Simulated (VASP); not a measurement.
These are AM05 GGA, VASP's PBE PAW potentials (set 64) (plane waves; VASP) values and carry that method's errors.

A VASP calculation is set up with these files.

**INCAR**
```
SYSTEM = Yb
PREC = Accurate
ENCUT = 520
EDIFF = 1E-7
NELM = 100
ALGO = Normal
LREAL = .FALSE.
LASPH = .TRUE.
ISMEAR = 0
SIGMA = 0.05
GGA = AM
LMAXMIX = 6
LWAVE = .FALSE.
LCHARG = .FALSE.
ISIF = 2
```

File KPOINTS:
```
Automatic mesh
0
Gamma
  9 9 9
```

**POSCAR**
```
Yb
1.0
  0.0000000000   2.6359043722   2.6359043722
  2.6359043722   0.0000000000   2.6359043722
  2.6359043722   2.6359043722   0.0000000000
Yb
1
Cartesian
  0.0000000000   0.0000000000   0.0000000000
```

POTCAR, in this order: Yb_2 (PBE.64 set). Program: vasp_std.

**Question.** What will the output report for the number of irreducible k-points (NKPTS), largest plane-wave count, number of space-group operations, FFT grid (NGX, NGY, NGZ)?

**Answer.** 
```json
{
 "number of irreducible k-points (NKPTS)": "35",
 "largest_plane_wave_count": "1002",
 "number_of_space_group_operations": "48",
 "FFT grid (NGX, NGY, NGZ)": "28 × 28 × 28"
}
```

The compound is Yb in the fcc structure. This cell is one point of a volume scan, at 0.97 of the reference volume. The filled 4f shell of divalent Yb is frozen in the core of the potential, so the 4f levels are missing from the bands.
